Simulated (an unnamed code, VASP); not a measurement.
# Cross-check of GeS (puckered GeS monolayer) between VASP and the unnamed code

One calculation is typed for both programs; each brings its own data sets. How far apart do they land? Of the first pair: The structure shown is the start of the unnamed-code relaxation below; VASP solves that cell, so the two are compared at the walk's first step.

Method: plane waves, with VASP 6.6.1 beside it; PBE with D3(BJ), in the unnamed code.

**1. Set-up**

The cell holds 4 atoms: 2 Ge and 2 S. Its edges and angles: a = 4.470 Å, b = 3.670 Å, c = 35.840 Å, α = 90.0°, β = 90.0°, γ = 90.0°. Vacuum lies along c.

Coordinates:

```cif
data_structure
_symmetry_space_group_name_H-M 'P 1'
_symmetry_Int_Tables_number 1
_cell_length_a 4.4700
_cell_length_b 3.6700
_cell_length_c 35.8400
_cell_angle_alpha 90.000
_cell_angle_beta 90.000
_cell_angle_gamma 90.000
_cell_volume 587.95
loop_
_atom_site_label
_atom_site_type_symbol
_atom_site_fract_x
_atom_site_fract_y
_atom_site_fract_z
_atom_site_occupancy
Ge1 Ge 0.06000 0.00000 0.46596 1
Ge2 Ge 0.56000 0.50000 0.53404 1
S3 S 0.44000 0.50000 0.46875 1
S4 S 0.94000 0.00000 0.53125 1
```

**2. The unnamed code: relaxation, PBE with D3(BJ)**

The unnamed code runs on its PAW soft_1 files.

The two programs are compared at the cell with which this relaxation starts, whose forces are those of its first step.

Input file input.yaml:

```yaml
crystal:
  lattice:
    - [4.47, 0.0, 0.0]
    - [0.0, 3.67, 0.0]
    - [0.0, 0.0, 35.8400000019]
  atoms:
    - { symbol: Ge, position: [0.06, 0.0, 0.4659598214] }
    - { symbol: S, position: [0.44, 0.5, 0.46875] }
    - { symbol: S, position: [0.94, 0.0, 0.53125] }
    - { symbol: Ge, position: [0.56, 0.5, 0.5340401786] }
  periodic: [true, true, false]
kpoints:
  mp_grid: { grid: [8, 8, 1] }
hamiltonian:
  xc: pbe
  dispersion: d3bj
  pseudopotentials: { kind: paw, paw: { folder: soft_1 } }
scf:
  occupations: { method: fermi_dirac, width: 0.05 }
  convergence: { dr2_threshold: 1.0e-09 }
relax:
  f_tol: 0.004
  max_steps: 90
  cell: {}
output:
  write_potential: true
  write_density: true
  volumetric_format: npy
```

Command:

```
> dft run input.yaml --threads 2 --pin off --max-ram 3072MiB --backend cpu --events-out ev --progress --plain --runs-dir out
```

Numbers of over 12 decimals in the logs are rounded to 6 here.

The program printed:

```text
Warning: relax.cell: scf.convergence.dr2_threshold = 1e-9 eV is looser than the 2.58475408558e-10 eV advised for a relaxation that steers and ends on the stress (1e-10 eV for each atom of the cell: 4, times the square of relax.cell.stress_2d_tol = 0.05 N/m over 12.4 Å (the atoms' height at the walk's start and 5 Å past either face), 4.019e-2 GPa, over a crystal's default 0.05). What an SCF threshold leaves in a stress goes as its square root, and in the free energy as the threshold itself, and one threshold admits the most on a small cell: [figures from the program's tests cut] Set scf.convergence.dr2_threshold to 2.58475408558e-10 eV or tighter. [rest of the remark cut]
Engine: dft, aarch64-unknown-linux-gnu
Pseudopotentials: kind: paw
Pseudopotential: Ge, paw, valence charge 14, recommended cutoff 420 eV (normal), soft_1/Ge.paw
Pseudopotential: S, paw, valence charge 6, recommended cutoff 420 eV (normal), soft_1/S.paw
Functional definition: PBE
  parameter kappa = 0.804
  parameter beta = 0.066725
  exchange = pbe_x(kappa = kappa, mu = beta*pi^2/3)
  correlation = pbe_c(beta = beta)
Crystal: 4 atoms, lattice volume = 587.952 Å³
Basis set: ecut = 420 eV, 11525 PW (Γ), exchange–correlation on 60×50×480 points (8 copies of the dense FFT grid, shifted against one another)
Bands: 24, of which v1, the nominal top of the filled ones, is band 20 counted from 1 (19 counted from 0)
Symmetry: 4 space group operations
Space group: Pmn21 (ITA 31), of the structure as read, at distance tolerance 8.4e-5 Å
k-points: 25 of 64 (time reversal used)
Non-local potential: Ge, projectors of the file, l = 0: 2, l = 1: 2, l = 2: 3, l = 3: 1
Non-local potential: S, projectors of the file, l = 0: 2, l = 1: 2, l = 2: 1
PAW form: soft (Blöchl's): semilocal exchange-correlation on the pseudo side does not see the compensation charge
PAW one-centre angular grid: Ge, 590 points (default); XC on 64 Gauss nodes
PAW one-centre angular grid: S, 110 points (default); XC on 64 Gauss nodes
Initial density: superposition of atomic densities (neutral atoms: chi_scale 0, normalization atom)
Initial wavefunctions: pseudopotential atomic-orbital guess
Functional: x = pbe(κ = 0.804, μ = 0.219515), c = pbe(β = 0.066725)
SCF iter   1: F=—  HF=-10396.389765 eV  |F-HF|=—  |Δ(HF+E_count)|=         —  Δρ=1.42e-2  dr2=1.98e0  ethr=3.10e-3  ⟨swp⟩=11.6  Hψ=3836  notcnv=0
preconditioner: auto → Resta (q_TF=auto, 1.743 Å⁻¹)  ε∞=1.6  [insulator: Δε(μ)=1.902 eV  Ē_g=8.896 eV  σ=0.050 eV  W_gap=1.00  n_scr=46 (ndim 8)  ℏωp=6.8 eV  f_vac=0.801  D(μ)=0.00/eV (n_scr^D=0)  ε∞_Penn≈1.6  vacuum switching on, ρ_ref=5.7e-3 e/Å³]
SCF iter   2: F=—  HF=-10395.920953 eV  |F-HF|=—  |Δ(HF+E_count)|=   4.69e-1  Δρ=6.76e-3  dr2=2.28e-1  ethr=3.10e-3  ⟨swp⟩=3.8  Hψ=1299  notcnv=0
SCF iter   3: F=—  HF=-10395.886281 eV  |F-HF|=—  |Δ(HF+E_count)|=   3.47e-2  Δρ=3.13e-3  dr2=4.50e-2  ethr=5.70e-4  ⟨swp⟩=3.4  Hψ=1189  notcnv=0
SCF iter   4: F=—  HF=-10395.885732 eV  |F-HF|=—  |Δ(HF+E_count)|=   5.49e-4  Δρ=1.09e-3  dr2=5.21e-3  ethr=1.12e-4  ⟨swp⟩=2.2  Hψ=881  notcnv=0
SCF iter   5: F=—  HF=-10395.886093 eV  |F-HF|=—  |Δ(HF+E_count)|=   3.61e-4  Δρ=2.28e-4  dr2=2.14e-4  ethr=1.30e-5  ⟨swp⟩=2.8  Hψ=1192  notcnv=0
SCF iter   6: F=—  HF=-10395.886118 eV  |F-HF|=—  |Δ(HF+E_count)|=   2.44e-5  Δρ=4.60e-5  dr2=1.10e-5  ethr=5.36e-7  ⟨swp⟩=3.0  Hψ=975  notcnv=0
SCF iter   7: F=—  HF=-10395.886117 eV  |F-HF|=—  |Δ(HF+E_count)|=   5.32e-7  Δρ=1.20e-5  dr2=7.43e-7  ethr=2.75e-8  ⟨swp⟩=3.4  Hψ=1245  notcnv=0
SCF iter   8: F=—  HF=-10395.886069 eV  |F-HF|=—  |Δ(HF+E_count)|=   4.85e-5  Δρ=5.37e-6  dr2=9.46e-8  ethr=1.86e-9  ⟨swp⟩=2.3  Hψ=1150  notcnv=0
SCF iter   9: F=—  HF=-10395.886069 eV  |F-HF|=—  |Δ(HF+E_count)|=   7.95e-9  Δρ=2.32e-6  dr2=2.06e-8  ethr=2.36e-10  ⟨swp⟩=3.5  Hψ=1346  notcnv=0
SCF iter  10: F=—  HF=-10395.886069 eV  |F-HF|=—  |Δ(HF+E_count)|=   3.16e-9  Δρ=7.60e-7  dr2=1.75e-9  ethr=5.16e-11  ⟨swp⟩=2.0  Hψ=1142  notcnv=0
SCF iter  11: F=-10395.886069 eV  HF=-10395.886069 eV  |F-HF|=7.97e-10  |Δ(HF+E_count)|=  9.09e-12  Δρ=1.33e-7  dr2=6.76e-11  ethr=2.50e-12  ⟨swp⟩=11.5  Hψ=4485  notcnv=0
SCF 1 converged in 11 iterations: F = -10395.886069 eV  dr2 = 6.76e-11
  greatest PAW one-centre occupation: 0.998 electrons in one spin orbital (limit 2), on the Ge atom at site 0 (counted from 0), in its partial waves of l = 2
[...]
Crystal: 4 atoms, lattice volume = 566.233 Å³
Basis set: ecut = 420 eV, 11093 PW (Γ), exchange–correlation on 60×50×480 points (8 copies of the dense FFT grid, shifted against one another)
iter 1 solved again at ethr=5.82e-7 eV; its pass at ethr=3.10e-3 eV (dr2=2.33e-4 eV) is discarded
SCF iter   1: F=—  HF=-10395.918547 eV  |F-HF|=—  |Δ(HF+E_count)|=         —  Δρ=2.28e-4  dr2=2.17e-4  ethr=5.82e-7  ⟨swp⟩=4.1  Hψ=4659  notcnv=0
preconditioner: auto → Resta (q_TF=auto, 1.754 Å⁻¹)  ε∞=1.6  [insulator: Δε(μ)=1.580 eV  Ē_g=8.669 eV  σ=0.050 eV  W_gap=1.00  n_scr=52 (ndim 8)  ℏωp=7.0 eV  f_vac=0.812  D(μ)=0.00/eV (n_scr^D=0)  ε∞_Penn≈1.6  vacuum switching on, ρ_ref=5.4e-3 e/Å³]
SCF iter   2: F=—  HF=-10395.918524 eV  |F-HF|=—  |Δ(HF+E_count)|=   2.33e-5  Δρ=1.11e-4  dr2=4.07e-5  ethr=5.42e-7  ⟨swp⟩=2.0  Hψ=744  notcnv=0
SCF iter   3: F=—  HF=-10395.918517 eV  |F-HF|=—  |Δ(HF+E_count)|=   6.80e-6  Δρ=3.64e-5  dr2=1.03e-5  ethr=1.02e-7  ⟨swp⟩=3.1  Hψ=1035  notcnv=0
SCF iter   4: F=—  HF=-10395.918516 eV  |F-HF|=—  |Δ(HF+E_count)|=   1.01e-6  Δρ=5.71e-6  dr2=1.35e-7  ethr=2.58e-8  ⟨swp⟩=2.4  Hψ=836  notcnv=0
SCF iter   5: F=—  HF=-10395.918467 eV  |F-HF|=—  |Δ(HF+E_count)|=   4.86e-5  Δρ=2.04e-6  dr2=2.05e-8  ethr=3.37e-10  ⟨swp⟩=3.0  Hψ=1309  notcnv=0
SCF iter   6: F=—  HF=-10395.918467 eV  |F-HF|=—  |Δ(HF+E_count)|=  5.78e-10  Δρ=7.19e-7  dr2=1.55e-9  ethr=5.13e-11  ⟨swp⟩=2.8  Hψ=1166  notcnv=0
SCF iter   7: F=-10395.918467 eV  HF=-10395.918467 eV  |F-HF|=1.46e-10  |Δ(HF+E_count)|=   1.70e-9  Δρ=1.16e-7  dr2=6.93e-11  ethr=2.50e-12  ⟨swp⟩=12.0  Hψ=4759  notcnv=0
SCF 6 converged in 7 iterations: F = -10395.918467 eV  dr2 = 6.93e-11
relax step   6: F+E_penalty+E_count = -10395.91846714 eV  Δ(F+E_penalty+E_count) = -2.776e-4 eV  max|allowed force component| = 4.933e-3 eV/Å  Δτ_max = 0.0090 Å  P = +0.029 N/m  Ω = 566.233 Å³  energy of the carried Pulay correction = +4.728e-4 eV  fix = [c, alpha, beta]  reactions: c +0.000 N/m  (7 SCF iters, accepted)
[...]
relax step   7: F+E_penalty+E_count = -10395.91856501 eV  Δ(F+E_penalty+E_count) = -9.787e-5 eV  max|allowed force component| = 3.194e-3 eV/Å  Δτ_max = 0.0023 Å  P = +0.011 N/m  Ω = 566.052 Å³  energy of the carried Pulay correction = +4.768e-4 eV  fix = [c, alpha, beta]  reactions: c +0.000 N/m  (6 SCF iters, accepted)
[...]
relax step   8: F+E_penalty+E_count = -10395.91815966 eV  Δ(F+E_penalty+E_count) = +4.053e-4 eV  max|allowed force component| = 3.275e-3 eV/Å  Δτ_max = 0.0000 Å  P = +0.010 N/m  Ω = 566.052 Å³  fix = [c, alpha, beta]  reactions: c +0.000 N/m  stress off target by 1.71e-2 N/m on what of the cell is left free  SCF on the basis re-selected at this cell (its energy is not comparable with the rows above)  (5 SCF iters)
basis re-selected at this cell: Δ(F+E_penalty+E_count) = +4.053e-4 eV, ΔP = -0.001 N/m vs the last step (what re-selecting the basis moved, of the pressure what is left beyond the Pulay correction that the steps carried, after the strain that the cell walked since its last selection, with what the two solves' SCF thresholds leave and, on support functions, any second-order correction that the steps lacked; it is no m [...]
SCF converged after 5 iterations
Free energy (F): -10395.918160 eV
Harris-Foulkes:  -10395.918160 eV  (|F-HF|=2.46e-8)
Internal energy: -10395.918160 eV  (E = F + TS)
E sigma→0 (E₀):  -10395.918160 eV
Entropy (-TS):   -0.000000 eV (-0.000 meV/atom)
Fermi energy:    -4.077046 eV
--- Per-component energies (eV) ---
  E_band       = -789.046811
  E_kinetic    = 391.996799
  E_local      = -73155.470384  (includes V_loc(G=0)·N_el)
  E_nonlocal   = 494.196507
  E_hartree    = 36176.714406
  E_xc         = -320.873168
  E_vxc        = -294.377045  (∫ρ·V_xc dr)
  E_paw        = -5230.571352  (= ΣΔE_a)
  E_vpaw       = -578.822364  (= ΣTr[D̂ρ^β])
  E_aug_tail   = 0.000028  (compensation charges beyond the density's cutoff)
  E_ewald      = 31248.970321
  E_disp       = -0.881317  (pairwise vdW)
  E_smearing   = -0.000000  (= −TS)
  E_closure    = -0.000000  (closes the sum)
  Σ components = -10395.918160   (vs F -10395.918160, Δ=0.00e0)
--- Forces (eV/Å), atoms counted from 1 ---
  atom   1  Ge     0.00133967    -0.00000000    -0.00300001
  atom   2  S     -0.00133872     0.00000000    -0.00327545
  atom   3  S     -0.00133872     0.00000000     0.00327545
  atom   4  Ge     0.00133967    -0.00000000     0.00300001
  max |Σ_I F_I| component: 1.91e-6 eV/Å
--- 2D stress c σ (N/m, compression-positive) ---
        0.002205       0.000000       0.000000
        0.000000       0.017132       0.000000
        0.000000       0.000000       0.000000
  P = ½ c Tr σ = 0.0097 N/m
--- Band table (eV; the first three rows and the last of 25) ---
  k-point 0: bands = [... 16 lower, -7.9788, -6.5980, -6.5365, -5.0054, -3.2011, -1.9736, -1.2683, -0.5672]
  k-point 1: bands = [... 16 lower, -8.0637, -6.8141, -6.2586, -5.0928, -3.0748, -1.5799, -1.3904, -0.8061]
  k-point 2: bands = [... 16 lower, -7.8514, -6.8867, -5.9222, -5.3880, -2.6842, -2.6539, -1.4817, -1.1833]
  k-point 24: bands = [... 16 lower, -8.5996, -8.5996, -6.2922, -6.2922, -1.3127, -1.3127, 0.0136, 0.0136]
  the weakly bound empty levels are not read free of the cell's end (no_gap_told)
--- Relaxed structure (7 steps of the walk, 7 accepted, 1 SCFs on fresh bases) ---
  F+E_penalty+E_count = -10395.91815966 eV   max|allowed force component| = 3.275e-3 eV/Å   (the final SCF, on the basis selected at the relaxed cell)
  cell:  # Å, volume = 566.0525 Å³
    - [4.284220, 0.0, 0.0]
    - [0.0, 3.686523, 0.0]
    - [0.0, 0.0, 35.8400000019]
  atoms:
    - { symbol: Ge, position: [0.057786, 0, 0.464335] }
    - { symbol: S, position: [0.442214, 0.5, 0.469921] }
    - { symbol: S, position: [0.942214, 0, 0.530079] }
    - { symbol: Ge, position: [0.557786, 0.5, 0.535665] }
```

Run time: 1.7 min. Hardware: 2 threads of Arm Neoverse V2, shared host; peak memory 0.75 GiB.

The column dr2 measures how far the density is from self-consistency, as an energy; F and HF (Harris–Foulkes) agree once it is small.

**3. VASP: single point, PBE with D3(BJ), start cell, pair 1**

The same cell, functional, mesh and smearing now go to VASP, with its own data sets.

Lines of VASP's logs that name or quote its potential files are left out.

Input file INCAR:

```
SYSTEM = GeS
PREC = Accurate
ENCUT = 410
EDIFF = 1E-06
NELM = 120
ISMEAR = -1
SIGMA = 0.05
LREAL = .FALSE.
ALGO = Normal
GGA = PE
IVDW = 12
NBANDS = 26
LORBIT = 11
LWAVE = .FALSE.
LCHARG = .FALSE.
ISIF = 2
LDIPOL = .TRUE.
IDIPOL = 3
DIPOL = 0.5 0.5 0.5
LVHAR = .TRUE.
LASPH = .TRUE.
GGA_COMPAT = .FALSE.
EFERMI = MIDGAP
NELMDL = -8
KPAR = 2
```

Input file POSCAR:

```
GeS
1.0
    4.4700000000      0.0000000000      0.0000000000
    0.0000000000      3.6700000000      0.0000000000
    0.0000000000      0.0000000000     35.8400000000
Ge S
2 2
Direct
    0.0600000000      0.0000000000      0.4659598214
    0.5600000000      0.5000000000      0.5340401786
    0.4400000000      0.5000000000      0.4687500000
    0.9400000000      0.0000000000      0.5312500000
```

Input file KPOINTS:

```
Automatic mesh
0
Gamma
8 8 1
0 0 0
```

Potentials, in the order of the species: Ge_d and S (PBE family, release 64).

Command:

```
> mpirun -np 2 vasp_std
```

The program printed:

```text
[banner, memory and clock lines left out]
running    2 mpi-ranks, on    1 nodes
 distrk:  each k-point on    1 cores,    2 groups
 distr:  one band on    1 cores,    1 groups

 POSCAR found type information on POSCAR GeS
 POSCAR found :  2 types and       4 ions
 LDA part: xc-table for (Slater+PW92), standard interpolation
 POSCAR, INCAR and KPOINTS ok, starting setup
 FFT: planning ... GRIDC
 FFT: planning ... GRID_SOFT
 FFT: planning ... GRID
 WAVECAR not read
 entering main loop
       N       E                     dE             d eps       ncg     rms          rms(c)
DAV:   1     0.260974927665E+03    0.26097E+03   -0.16009E+04  1524   0.119E+03
DAV:   2     0.236484196842E+02   -0.23733E+03   -0.23179E+03  1814   0.248E+02
DAV:   3    -0.169007104209E+02   -0.40549E+02   -0.40354E+02  1854   0.118E+02
DAV:   4    -0.186305139555E+02   -0.17298E+01   -0.17227E+01  1616   0.297E+01
DAV:   5    -0.186910447534E+02   -0.60531E-01   -0.60461E-01  1956   0.579E+00
DAV:   6    -0.186923127442E+02   -0.12680E-02   -0.12675E-02  1944   0.715E-01
DAV:   7    -0.186923549458E+02   -0.42202E-04   -0.42201E-04  2058   0.114E-01
DAV:   8    -0.186923562865E+02   -0.13407E-05   -0.13406E-05  1978   0.204E-02    0.857E+00
DAV:   9    -0.181987204298E+02    0.49364E+00   -0.14716E+00  1752   0.643E+00    0.586E+00
DAV:  10    -0.181888881857E+02    0.98322E-02   -0.36379E-01  1856   0.291E+00    0.109E+00
DAV:  11    -0.181786119381E+02    0.10276E-01   -0.58186E-02  1680   0.157E+00    0.345E-01
DAV:  12    -0.181764975378E+02    0.21144E-02   -0.66352E-03  1592   0.548E-01    0.168E-01
DAV:  13    -0.181763190735E+02    0.17846E-03   -0.50455E-04  1850   0.135E-01    0.666E-02
DAV:  14    -0.181756119001E+02    0.70717E-03   -0.59838E-04  1576   0.979E-02    0.262E-02
[...]
DAV:  19    -0.181764341204E+02   -0.72687E-04   -0.18296E-06  1330   0.681E-03    0.312E-03
DAV:  20    -0.181765470499E+02   -0.11293E-03   -0.33765E-06  1240   0.552E-03    0.245E-03
DAV:  21    -0.181765733647E+02   -0.26315E-04   -0.90812E-07  1238   0.363E-03    0.208E-03
DAV:  22    -0.181766050374E+02   -0.31673E-04   -0.95836E-07  1080   0.281E-03    0.513E-04
DAV:  23    -0.181766140060E+02   -0.89687E-05   -0.19741E-07  1190   0.183E-03    0.295E-04
DAV:  24    -0.181766210106E+02   -0.70045E-05   -0.21119E-07  1072   0.129E-03    0.246E-04
DAV:  25    -0.181766227701E+02   -0.17595E-05   -0.29952E-08  1118   0.722E-04    0.162E-04
DAV:  26    -0.181766236602E+02   -0.89015E-06   -0.96906E-09  1046   0.482E-04
   1 F= -.19030785E+02 E0= -.19030785E+02  d E =-.231326E-07
```

(Part 1 of 2 ends here.)

[Lines on the potential files, build, host, timing and source positions are cut from VASP's logs without a mark.]

[Logs are printed without paths, hosts, clocks, repeated set-up lines and the standing remarks that a program may print on its own settings, such as how far it seeks lower states.]

[Hosts, paths, dates, database ids (printed as entryN), source tags and the programs' standing remarks are cut or masked in the printed files.]

[VASP runs that did not converge can be left out without a line of their own.]
